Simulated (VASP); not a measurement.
All values below come from PBE GGA, VASP's PBE PAW potentials (set 64) (plane waves; VASP).

VASP input:

### INCAR
```
# general
SYSTEM =Au
PREC   =Accurate
ENCUT  =300
LREAL  =F
LASPH  =T

# electronic loop
EDIFF  =1E-6
NELM   =100
ALGO   =Normal
LMAXMIX=6

# smearing
ISMEAR =0
SIGMA  =0.1

# functional
GGA    =PE

# ions
ISIF   =2

# output
LWAVE  =F
LCHARG =F
```

File POSCAR:
```
Au
1
    0.0000000000     6.3507900000     6.3507900000
    6.3507900000     0.0000000000     6.3507900000
    2.1169300000     2.1169300000     0.0000000000
Au
9
Direct
  0.0000000000   0.0000000000   0.0000000000
  0.0000000000   0.3333330000   0.0000000000
  0.0000000000   0.6666670000   0.0000000000
  0.3333330000   0.0000000000   0.0000000000
  0.3333330000   0.3333330000   0.0000000000
  0.3333330000   0.6666670000   0.0000000000
  0.6666670000   0.0000000000   0.0000000000
  0.6666670000   0.3333330000   0.0000000000
  0.6666670000   0.6666670000   0.0000000000
```

**KPOINTS**
```
Automatic mesh
0
Gamma
1 1 1
0 0 0
```

POTCAR, in this order: Au (PBE.64 set). Program: vasp_std.

### Question
What will the output report for the number of irreducible k-points (NKPTS), largest plane-wave count, number of space-group operations, FFT grid (NGX, NGY, NGZ)?

### Answer

| Quantity | Result |
|---|---|
| number of irreducible k-points (NKPTS) | 1 |
| largest plane-wave count | 2001 |
| number of space-group operations | 8 |
| FFT grid (NGX, NGY, NGZ) | 54 × 54 × 18 |

The structure is a 3 × 3 × 1 supercell of fcc gold, from a computed database's entry with its lattice scaled. The cell was not relaxed at this level. The k-mesh is coarse (spacing up to 2.57 per Å, 2π included), so energies and stresses from this run would not be converged in it; the counts above follow from the input as it stands. The run is one of a series of settings (here the supercell at Γ alone, against the primitive cell with an 18×18×18 mesh), some of them coarse on purpose.
